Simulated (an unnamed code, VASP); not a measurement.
## GaB12 in VASP and in the unnamed code

```xyz
13
Lattice="0.0000 3.7021 3.7021 3.7021 0.0000 3.7021 3.7021 3.7021 0.0000" Properties=species:S:1:pos:R:3 pbc="T T T"
Ga    0.0000    0.0000    0.0000
B     3.7021    4.9497    4.9497
B     2.4545    3.7021    4.9497
B     3.7021    2.4545    4.9497
B     4.9497    3.7021    4.9497
B     3.7021    2.4545    2.4545
B     2.4545    3.7021    2.4545
B     3.7021    4.9497    2.4545
B     4.9497    3.7021    2.4545
B     4.9497    2.4545    3.7021
B     4.9497    4.9497    3.7021
B     2.4545    2.4545    3.7021
B     2.4545    4.9497    3.7021
```

Change from the starting cell: species swapped into the ScB12 type (Fm-3m, No. 225).

Alike in both runs: task relaxation of cell and atoms; functional PBE; k mesh 4 × 4 × 4; occupations gaussian, width 0.1 eV; no spin polarisation.

|  | VASP | unnamed code |
| --- | --- | --- |
| version | VASP 6.6.1 | unnamed code |
| potentials or method | VASP PAW PBE potentials, release 64 (Ga_d, B) | scalar-relativistic, plane waves, PAW |
| plane-wave cutoff (eV) | 600 | 420 |
| valence electrons in the cell | 49 | 49 |

```tsv
	VASP	unnamed code	unnamed code less VASP
gap on the k mesh at the Fermi level, each at its own relaxed structure (eV)	none	none	-
relaxed volume (Å³/atom)	8.06	8.05	-0.007
relaxed cell length with the largest relative difference (Å)	5.291	5.290	-0.0014
energy change over the relaxation (meV/atom)	-5	-5	0.0
```

A gap of «none» marks a metal or a gap that the smearing closes.

Caveats: the k mesh is coarse (spacing up to 0.37 Å⁻¹), so the values aren't converged.

Run times:

- unnamed code: 20 s of wall time on 1 thread of an Arm Neoverse N1, started by `dft run input.yaml --threads 1 --pin off --max-ram 2560MiB --backend cpu --events-out ev --progress --plain --runs-dir out`.

Each time is that of a single run on a host shared with other jobs, which can slow it. The unnamed code's time covers its whole relaxation, of 4 steps. The unnamed code was a development build.
